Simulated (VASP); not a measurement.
Calculation: PBEsol GGA, VASP's PBE PAW potentials (set 64) (plane waves; VASP 6.6.1). Each cell was relaxed at this level.

Without a dispersion term in the relaxation, distances and binding between the weakly bound layers, chains or molecules are unreliable, and so is what depends on them.

Task: Which of these has an unstable (imaginary) mode at Γ?
A) SiS2, Ibam (72)
B) TaTiN2, P4/mmm (123)
C) WO3, Pm-3m (221)
D) MgO, Fm-3m (225)

Result: C, WO3, Pm-3m (221). Its optical Γ-point modes are 250i (×3), 230 (×3), 583 (×3) cm⁻¹.
